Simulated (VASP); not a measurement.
# LuInN2 (alpha-NaFeO2 type (invented)) (R-3m) in VASP: a series of runs

LuInN2 (alpha-NaFeO2 type (invented)) is run at these levels: PBE; tasks: single point.

All numbers are computed with VASP 6.6.1; they aren't measurements. Logs are shortened: lines on timing, memory, paths and dates and some standing lists are left out, and cuts for length are marked.

## Step 1: The cell of the first run

Symmetry: R-3m, No. 166, trigonal system. The conventional cell has a = 3.321 Å, b = 3.321 Å, c = 15.720 Å, α = 90.00°, β = 90.00°, γ = 120.00°. In (site symmetry -3m) has 6 N at 2.33 Å within 3.1 Å. Lu (site symmetry -3m) has 6 N at 2.31 Å within 3.1 Å. Within 3.4 Å of N (site symmetry 3m) lie 3 Lu at 2.31 Å and 3 In at 2.33 Å and 12 N at 3.22 to 3.32 Å.

## Step 2: Single point, PBE

INCAR

```
SYSTEM = LuInN2
ALGO = Normal ; EDIFF = 1E-6
ENCUT = 520 ; GGA = PE
ISIF = 2 ; ISMEAR = 0
LASPH = .True. ; LCHARG = .False.
LREAL = .False. ; LWAVE = .False.
NBANDS = 32 ; NELM = 100
PREC = Accurate ; SIGMA = 0.01
```

KPOINTS

```
k-points
0
Gamma
  9 9 9
  0 0 0
```

POSCAR

```
LuInN2
1.0
    1.6603457368      0.9586012232      5.2399566133
   -1.6603457368      0.9586012232      5.2399566133
    0.0000000000     -1.9172019511      5.2399567039
In Lu N
1 1 2
Direct
    1.0000000000      0.0000000000      0.0000000000
    0.5000000000      0.5000000000      0.5000000000
    0.2490283616      0.2490283616      0.2490283616
    0.7509716384      0.7509716384      0.7509716384
```

Potentials or basis: VASP PAW PBE potentials, release 64 (In_d, Lu, N).

On the command line:

```
cat potpaw_PBE.64/In_d/POTCAR potpaw_PBE.64/Lu/POTCAR potpaw_PBE.64/N/POTCAR > POTCAR
mpirun -np 1 vasp_std > vasp.out
```

OUTCAR:

```text
SYSTEM = LuInN2
   EDIFF = 1E-6
   ENCUT = 520
   GGA = PE
   ISIF = 2
   ISMEAR = 0
   LASPH = .True.
   LREAL = .False.
   NELM = 100
   PREC = Accurate

 ion  position               nearest neighbor table
   1  0.000  0.000  0.000-   4 2.33   4 2.33   3 2.33   3 2.33   4 2.33   3 2.33   2 3.25   2 3.25
                             2 3.25   2 3.25   2 3.25   2 3.25
   2  0.500  0.500  0.500-   3 2.31   3 2.31   4 2.31   4 2.31   3 2.31   4 2.31   1 3.25   1 3.25
                             1 3.25   1 3.25   1 3.25   1 3.25
   3  0.249  0.249  0.249-   2 2.31   2 2.31   2 2.31   1 2.33   1 2.33   1 2.33
   4  0.751  0.751  0.751-   2 2.31   2 2.31   2 2.31   1 2.33   1 2.33   1 2.33

  LATTYP: Found a trigonal (rhomboedric) cell.
 ALAT       =     5.5796782685
 COS(alpha) =     0.8229040037

  Lattice vectors:

 A1 = (   1.6603457368,   0.9586012232,   5.2399566133)
 A2 = (  -1.6603457368,   0.9586012232,   5.2399566133)
 A3 = (   0.0000000000,  -1.9172019511,   5.2399567039)

Analysis of symmetry for initial positions (statically):
=====================================================================
 Subroutine PRICEL returns:
 Original cell was already a primitive cell.

 Routine SETGRP: Setting up the symmetry group for a
 trigonal (rhombohedral) supercell.

 Subroutine GETGRP returns: Found 12 space group operations
 (whereof 12 operations were pure point group operations)
 out of a pool of 12 trial point group operations.

The static configuration has the point symmetry D_3d.

Analysis of symmetry for dynamics (positions and initial velocities):
=====================================================================
 Subroutine PRICEL returns:
 Original cell was already a primitive cell.

 Routine SETGRP: Setting up the symmetry group for a
 trigonal (rhombohedral) supercell.

 Subroutine GETGRP returns: Found 12 space group operations
 (whereof 12 operations were pure point group operations)
 out of a pool of 12 trial point group operations.

The dynamic configuration has the point symmetry D_3d.

 Subroutine INISYM returns: Found 12 space group operations
 (whereof 12 operations are pure point group operations),
 and found     1 'primitive' translations

----------------------------------------------------------------------------------------

                                     Primitive cell

  volume of cell :      50.0398

  direct lattice vectors                    reciprocal lattice vectors
     1.660345737  0.958601223  5.239956613     0.301142099  0.173864474  0.063613752
    -1.660345737  0.958601223  5.239956613    -0.301142099  0.173864474  0.063613752
     0.000000000 -1.917201951  5.239956704     0.000000000 -0.347728942  0.063613769

  length of vectors
     5.579678269  5.579678269  5.579678269     0.353499828  0.353499828  0.353499828

  position of ions in fractional coordinates (direct lattice)
     0.000000000  0.000000000  0.000000000
     0.500000000  0.500000000  0.500000000
     0.249028362  0.249028362  0.249028362
     0.750971638  0.750971638  0.750971638

  ion indices of the primitive-cell ions
   primitive index   ion index
                 1           1
                 2           2
                 3           3
                 4           4

----------------------------------------------------------------------------------------

 KPOINTS: k-points

Automatic generation of k-mesh.
 Grid dimensions read from file:
 generate k-points for:    9    9    9

 Generating k-lattice:

  Cartesian coordinates                     Fractional coordinates (reciprocal lattice)
     0.033460233  0.019318275  0.007068195     0.111111111  0.000000000  0.000000000
    -0.033460233  0.019318275  0.007068195     0.000000000  0.111111111  0.000000000
     0.000000000 -0.038636549  0.007068197     0.000000000  0.000000000  0.111111111

  Length of vectors
     0.039277759  0.039277759  0.039277759

  Shift w.r.t. Gamma in fractional coordinates (k-lattice)
     0.000000000  0.000000000  0.000000000

 Subroutine IBZKPT returns following result:
 ===========================================

 Found     85 irreducible k-points:

 Following reciprocal coordinates:
            Coordinates               Weight
  0.000000  0.000000  0.000000      1.000000
  0.111111 -0.000000  0.000000      6.000000
  0.222222 -0.000000  0.000000      6.000000
  0.333333 -0.000000 -0.000000      6.000000
  0.444444 -0.000000  0.000000      6.000000
  0.111111  0.111111  0.000000      6.000000
[... 16 lines left out ...]
 -0.333333  0.333333  0.000000      6.000000
  0.444444  0.444444 -0.000000      6.000000
 [... further k-points ...]
   k-points           NKPTS =     85   k-points in BZ     NKDIM =     85   number of bands    NBANDS=     32
   number of dos      NEDOS =    301   number of ions     NIONS =      4
   total plane-waves  NPLWV =  74088
   dimension x,y,z NGX =    42 NGY =   42 NGZ =   42
   dimension x,y,z NGXF=    84 NGYF=   84 NGZF=   84
   ions per type =               1   1   2
   NGX,Y,Z   is equivalent  to a cutoff of  12.51, 12.51, 12.51 a.u.
   NGXF,Y,Z  is equivalent  to a cutoff of  25.03, 25.03, 25.03 a.u.
 SYSTEM =  LuInN2
   PREC   = accura    normal or accurate (medium, high low for compatibility)
   ISTART =      0    job   : 0-new  1-cont  2-samecut
   ICHARG =      2    charge: 1-file 2-atom 10-const
   ISPIN  =      1    spin polarized calculation?
   LNONCOLLINEAR =      F non collinear calculations
   LSORBIT =      F    spin-orbit coupling
   LASPH  =      T    aspherical Exc in radial PAW
   ENCUT  =  520.0 eV  38.22 Ry    6.18 a.u.  10.37 10.37 10.37*2*pi/ulx,y,z
   NELM   =    100;   NELMIN=  2; NELMDL= -5     # of ELM steps
   EDIFF  = 0.1E-05   stopping-criterion for ELM
   LREAL  =      F    real-space projection
   EDIFFG = 0.1E-04   stopping-criterion for IOM
   NSW    =      0    number of steps for IOM
   IBRION =     -1    ionic relax: 0-MD 1-quasi-New 2-CG
   NFREE  =      0    steps in history (QN), initial steepest desc. (CG)
   ISIF   =      2    stress and relaxation
   ISYM   =      2    0-nonsym 1-usesym 2-fastsym
   POTIM  = 0.5000    time-step for ionic-motion
   TEBEG  =    0.0;   TEEND  =   0.0 temperature during run
   PSTRESS=    0.0 pullay stress
   NELECT =      48.0000    total number of electrons
   NUPDOWN=      -1.0000    fix difference up-down
   EMIN   =  10.00;   EMAX   =-10.00  energy-range for DOS
   EFERMI =   0.00;   METHOD = LEGACY
   ISMEAR =     0;   SIGMA  =   0.01  broadening in eV -4-tet -1-fermi 0-gaus
   EFERMI_NEDOS =   21; number of points for ismear=-14 and -15
   IALGO  =     38    algorithm
   IMIX   =      4    mixing-type and parameters
     AMIX     =   0.40;   BMIX     =  1.00
     AMIX_MAG =   1.60;   BMIX_MAG =  1.00
  volume/ion in A,a.u.               =      12.51        84.42
  Fermi-wavevector in a.u.,A,eV,Ry     =   1.614545  3.051047 35.467056  2.606755
  Thomas-Fermi vector in A             =   2.709436
   LORBIT       =      0    0 simple, 1 ext, 2 COOP (PROOUT), +10 PAW based schemes
   GGA     = PE    functional components
   LHFCALC =     F    Hartree Fock is set to
   AEXX    =    0.0000 exact exchange contribution
   IVDW    =     0    specifies the selected vdW correction
   LEPSILON=     F    determine dielectric tensor
   LRPA    =     F    only Hartree local field effects (RPA)
 non-spin polarized calculation
 Gauss-broadening in eV      SIGMA  =   0.01
  energy-cutoff  :      520.00
  volume of cell :       50.04
 maximum number of plane-waves:      1369
 NGX is ok and might be reduce to    42
   NGX = 21   NGY = 21   NGZ = 21

 number of electron      48.0000001 magnetization

 Free energy of the ion-electron system (eV)
  ---------------------------------------------------
  ext. energy  EPLUGINS =         0.00000000
  ---------------------------------------------------
  free energy    TOTEN  =       -26.50772229 eV

  energy without entropy =      -26.50772229  energy(sigma->0) =      -26.50772229

 E-fermi :   6.8472     XC(G=0): -12.5203

 val. band max:        6.7549266945   @ k =   0.4444   0.4444   0.4444
 cond. band min:       8.4014732073   @ k =   0.0000   0.0000   0.0000
 fundamental gap:      1.6465465128
 Fermi energy:         6.8471591288

 k-point     1 :       0.0000    0.0000    0.0000
  band No.  band energies     occupation
      1     -47.6738      2.00000
      2     -18.7150      2.00000
      3     -18.1651      2.00000
      4     -18.1651      2.00000
      5      -8.2606      2.00000
      6      -7.0848      2.00000
[... 24 lines left out ...]
     31      15.5318      0.00000
     32      16.8324      0.00000

 k-point     2 :       0.1111   -0.0000    0.0000
  band No.  band energies     occupation
      1     -47.6693      2.00000
      2     -18.6935      2.00000
      3     -18.2604      2.00000
      4     -18.1837      2.00000
      5      -8.0645      2.00000
      6      -7.1996      2.00000
[... 24 lines left out ...]
     31      15.3906      0.00000
     32      16.6489      0.00000

 k-point     3 :       0.2222   -0.0000    0.0000
  band No.  band energies     occupation
      1     -47.6580      2.00000
      2     -18.6395      2.00000
      3     -18.4909      2.00000
      4     -18.2308      2.00000
      5      -7.7557      2.00000
      6      -7.3613      2.00000
[... 24 lines left out ...]
     31      15.3139      0.00000
     32      16.8745      0.00000

 k-point     4 :       0.3333   -0.0000   -0.0000
  band No.  band energies     occupation
      1     -47.6450      2.00000
      2     -18.7431      2.00000
      3     -18.5713      2.00000
      4     -18.2836      2.00000
      5      -7.9377      2.00000
      6      -7.0591      2.00000
[... 24 lines left out ...]
     31      15.2957      0.00000
     32      17.0377      0.00000

 k-point     5 :       0.4444   -0.0000    0.0000
  band No.  band energies     occupation
      1     -47.6365      2.00000
      2     -18.8967      2.00000
      3     -18.5293      2.00000
      4     -18.3177      2.00000
      5      -8.0594      2.00000
      6      -7.0787      2.00000
[... 584 lines left out ...]
     31      16.0941      0.00000
     32      17.3640      0.00000

 k-point    22 :      -0.4444    0.3333    0.0000
  band No.  band energies     occupation
      1     -47.6328      2.00000
      2     -18.7966      2.00000
      3     -18.5205      2.00000
      4     -18.5021      2.00000
      5      -8.0342      2.00000
      6      -7.4747      2.00000
[... 24 lines left out ...]
     31      16.0883      0.00000
     32      17.7277      0.00000

 k-point    23 :      -0.3333    0.3333    0.0000
  band No.  band energies     occupation
      1     -47.6305      2.00000
      2     -18.6827      2.00000
      3     -18.6813      2.00000
      4     -18.4999      2.00000
      5      -7.7874      2.00000
      6      -7.7837      2.00000
[... 24 lines left out ...]
     31      16.2159      0.00000
     32      17.8693      0.00000

 k-point    24 :       0.4444    0.4444   -0.0000
  band No.  band energies     occupation
      1     -47.6365      2.00000
      2     -18.8938      2.00000
      3     -18.5271      2.00000
      4     -18.3169      2.00000
      5      -8.2912      2.00000
      6      -7.1158      2.00000
[... 24 lines left out ...]
     31      16.1755      0.00000
     32      17.4326      0.00000

 [... further k-points ...]
[... 5 lines left out ...]
  --------------------------------------------------------------------------------------
  -------------------------------------------------------------------------------------
  Total        3.9265929      3.9265929      3.9018850      0.0000000     -0.0000000      0.0000000
  in kB      125.7219432    125.7219432    124.9308415      0.0000000     -0.0000000      0.0000000
  external PRESSURE =     125.4582426 kB  Pullay stress =       0.0000000 kB

 VOLUME and BASIS-vectors are now :
 -----------------------------------------------------------------------------
  energy-cutoff  :      520.00
  volume of cell :       50.04
      direct lattice vectors                 reciprocal lattice vectors
     1.660345737  0.958601223  5.239956613     0.301142099  0.173864474  0.063613752
    -1.660345737  0.958601223  5.239956613    -0.301142099  0.173864474  0.063613752
     0.000000000 -1.917201951  5.239956704     0.000000000 -0.347728942  0.063613769

 POSITION                                       TOTAL-FORCE (eV/Angst)
 -----------------------------------------------------------------------------------
      0.00000      0.00000      0.00000         0.000000      0.000000     -0.000000
      0.00000      0.00000      7.85993         0.000000      0.000000      0.000000
      0.00000      0.00000      3.91469         0.000000      0.000000      0.046721
      0.00000      0.00000     11.80518         0.000000     -0.000000     -0.046721
 -----------------------------------------------------------------------------------
    total drift:                               -0.000000     -0.000000     -0.000000

  FREE ENERGIE OF THE ION-ELECTRON SYSTEM (eV)
  ---------------------------------------------------
  free  energy   TOTEN  =       -26.5077222859 eV

  energy  without entropy=      -26.5077222859  energy(sigma->0) =      -26.50772229
```

It took 5.3 min on 1 thread of Intel Xeon Platinum 8259CL at 2.50GHz (Skylake/Cascade Lake), shared host; peak memory 0.37 GiB.

What came out:

```yaml
Free_energy: -26.5077 eV
Pressure: 12.5 GPa
Largest_force: 0.047 eV/Å
Band_gap_on_the_k_mesh: 1.65 eV (least direct gap 1.84 eV)
```

Forces in eV/Å, atoms in the order of the input:
```
In   0.000  0.000  0.000
Lu   0.000  0.000  0.000
N    0.000  0.000  0.047
N    0.000  0.000 -0.047
```

Levels at points of the mesh, in eV from the valence-band top:
```
           k point  band 20  band 21  band 22  band 23  band 24  band 25  band 26  band 27  band 28  band 29
(0.00, 0.00, 0.00)    -1.99    -1.99    -0.41    -0.41    -0.19     1.65     4.49     4.85     4.85     5.22
```

Caveat: the cell stands under pressure; spin-orbit coupling is left out, which moves the levels of the heavy elements; an odd mesh through Γ misses points on the zone boundary, where band edges can lie.

## Step 3: Single point, PBE

This run uses another cell than the first one, of 12.91 Å³/atom.

INCAR

```
SYSTEM = LuInN2
PREC = Accurate ; ENCUT = 520
EDIFF = 1E-6 ; ISMEAR = 0
SIGMA = 0.01 ; LREAL = .FALSE.
LASPH = .TRUE. ; NELM = 100
ALGO = Normal ; ISIF = 2
LWAVE = .FALSE. ; LCHARG = .FALSE.
GGA = PE ; NBANDS = 32
```

KPOINTS

```
regular mesh
0
G
  9 9 9
  0 0 0
```

POSCAR

```
LuInN2
1.0
    1.6768766868      0.9681453736      5.3011046860
   -1.6768766868      0.9681453736      5.3011046860
    0.0000000000     -1.9362902460      5.3011047776
In Lu N
1 1 2
Direct
    1.0000000000      0.0000000000      0.0000000000
    0.5000000000      0.5000000000      0.5000000000
    0.2488570088      0.2488570088      0.2488570088
    0.7511429912      0.7511429912      0.7511429912
```

Potentials or basis: VASP PAW PBE potentials, release 64 (In_d, Lu, N).

On the command line:

```
cat potpaw_PBE.64/In_d/POTCAR potpaw_PBE.64/Lu/POTCAR potpaw_PBE.64/N/POTCAR > POTCAR
mpirun -np 1 vasp_std > vasp.out
```

Run time: 5.1 min. Hardware: 1 thread of Intel Xeon Platinum 8259CL at 2.50GHz (Skylake/Cascade Lake), shared host; peak memory 0.38 GiB.

Results (log left out):

| Quantity | Value |
| --- | --- |
| Free energy | -26.6003 eV |
| Pressure | 6.1 GPa |
| Largest force | 0.043 eV/Å |
| Band gap on the k mesh | 1.43 eV (least direct gap 1.61 eV) |

Forces in eV/Å, atoms in the order of the input:
```
In   0.000  0.000  0.000
Lu   0.000  0.000  0.000
N    0.000  0.000  0.043
N    0.000  0.000 -0.043
```

Levels at points of the mesh, in eV from the valence-band top:
```tsv
k point	band 22	band 23	band 24	band 25	band 26	band 27
(0.00, 0.00, 0.00)	-0.37	-0.37	-0.19	1.43	4.41	4.82
```

Caveat: the cell stands under pressure; spin-orbit coupling is left out, which moves the levels of the heavy elements; an odd mesh through Γ misses points on the zone boundary, where band edges can lie.
